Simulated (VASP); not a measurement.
Output of a VASP run:

OSZICAR:
```
       N       E                     dE             d eps       ncg     rms          rms(c)
DAV:   1     0.560719600819E+03    0.56072E+03   -0.33261E+04  2424   0.125E+03
DAV:   2    -0.363325705113E+02   -0.59705E+03   -0.58216E+03  2240   0.402E+02
DAV:   3    -0.661676489919E+02   -0.29835E+02   -0.29324E+02  2494   0.812E+01
DAV:   4    -0.667307817464E+02   -0.56313E+00   -0.56171E+00  2456   0.107E+01
DAV:   5    -0.667429555823E+02   -0.12174E-01   -0.12169E-01  2745   0.152E+00    0.307E+01
DAV:   6    -0.642328244955E+02    0.25101E+01   -0.22233E+01  2343   0.264E+01    0.704E+00
DAV:   7    -0.637717235118E+02    0.46110E+00   -0.32395E+00  2338   0.980E+00    0.707E+00
DAV:   8    -0.636604441310E+02    0.11128E+00   -0.42087E-01  2264   0.356E+00    0.767E-01
DAV:   9    -0.636590406417E+02    0.14035E-02   -0.17888E-02  2600   0.644E-01    0.475E-01
DAV:  10    -0.636584705602E+02    0.57008E-03   -0.27502E-03  2376   0.334E-01    0.119E-01
DAV:  11    -0.636584449609E+02    0.25599E-04   -0.27983E-04  2399   0.902E-02    0.529E-02
DAV:  12    -0.636584439573E+02    0.10036E-05   -0.17359E-05  2384   0.231E-02    0.113E-02
DAV:  13    -0.636584408134E+02    0.31440E-05   -0.25483E-06  1621   0.925E-03    0.416E-03
DAV:  14    -0.636584404054E+02    0.40793E-06   -0.28116E-07  1221   0.286E-03
   1 F= -.63658440E+02 E0= -.63653210E+02  d E =-.104618E-01
```

OUTCAR:
```
------------------------ aborting loop because EDIFF is reached ----------------------------------------
  FORCE on cell =-STRESS in cart. coord.  units (eV):
  Direction    XX          YY          ZZ          XY          YZ          ZX
  --------------------------------------------------------------------------------------
  Total       -1.9795860     -1.9795860     -1.9795860     -0.0000000     -0.0000000      0.0000000
  in kB      -29.6197831    -29.6197831    -29.6197831     -0.0000000     -0.0000000      0.0000000
  external PRESSURE =     -29.6197831 kB  Pullay stress =       0.0000000 kB
  volume of cell :      107.08
      direct lattice vectors                 reciprocal lattice vectors
     4.748623000  0.000000000  0.000000000     0.210587364  0.000000000  0.000000000
     0.000000000  4.748623000  0.000000000     0.000000000  0.210587364  0.000000000
     0.000000000  0.000000000  4.748623000     0.000000000  0.000000000  0.210587364
 POSITION                                       TOTAL-FORCE (eV/Angst)
 -----------------------------------------------------------------------------------
      0.77127      1.60304      3.14558         0.005896     -0.005896      0.005896
      1.60304      3.14558      0.77127        -0.005896      0.005896      0.005896
      3.14558      0.77127      1.60304         0.005896      0.005896     -0.005896
      3.97735      3.97735      3.97735        -0.005896     -0.005896     -0.005896
      4.13410      2.98883      1.75979         0.030950     -0.030950      0.030950
      2.98883      1.75979      4.13410        -0.030950      0.030950      0.030950
      1.75979      4.13410      2.98883         0.030950      0.030950     -0.030950
      0.61452      0.61452      0.61452        -0.030950     -0.030950     -0.030950
 -----------------------------------------------------------------------------------
    total drift:                               -0.000002     -0.000001     -0.000000
  FREE ENERGIE OF THE ION-ELECTRON SYSTEM (eV)
  ---------------------------------------------------
  free  energy   TOTEN  =       -63.6584404054 eV

  energy  without entropy=      -63.6479786285  energy(sigma->0) =      -63.65320952
```
(Selected blocks of OUTCAR.)

**POSCAR**
```
SiRu
1
    4.7486230000     0.0000000000     0.0000000000
    0.0000000000     4.7486230000     0.0000000000
    0.0000000000     0.0000000000     4.7486230000
Si Ru
4 4
Direct
  0.1624200000   0.3375800000   0.6624200000
  0.3375800000   0.6624200000   0.1624200000
  0.6624200000   0.1624200000   0.3375800000
  0.8375800000   0.8375800000   0.8375800000
  0.8705900000   0.6294100000   0.3705900000
  0.6294100000   0.3705900000   0.8705900000
  0.3705900000   0.8705900000   0.6294100000
  0.1294100000   0.1294100000   0.1294100000
```

### Question
Reconstruct the remaining input files.

### Answer
One answer among several that fit: the input of the run itself, PBE GGA, plane waves, VASP's PBE PAW potentials (set 64).

**INCAR**
```
# general
SYSTEM   =  SiRu
PREC     =  Accurate
ENCUT    =  345
LREAL    =  .FALSE.   # projection in real space or not
LASPH    =  .TRUE.   # aspherical one-centre terms

# electronic loop
EDIFF    =  1E-6   # SCF stop (eV)
NELM     =  100   # most electronic steps
ALGO     =  Normal   # blocked Davidson
LMAXMIX  =  4   # l cut-off of mixed one-centre charges

# smearing
ISMEAR   =  -1
SIGMA    =  0.05

# functional
GGA      =  PE

# ions
ISIF     =  2   # forces and stress, cell fixed

# output
LWAVE    =  .FALSE.
LCHARG   =  .FALSE.
```

KPOINTS:
```
kpoints
0
G
 7 7 7
0 0 0
```

POTCAR, in this order: Si Ru_pv (PBE.64 set). Program: vasp_std.

At this cut-off the stress carries a Pulay error, which pulls relaxed volumes low.

The structure comes from a computed database's SiRu entry; how it stands against other phases isn't given here. The cell was not relaxed at this level. The run is one of a series of settings (ENCUT = 345 against the base run), some of them coarse on purpose.
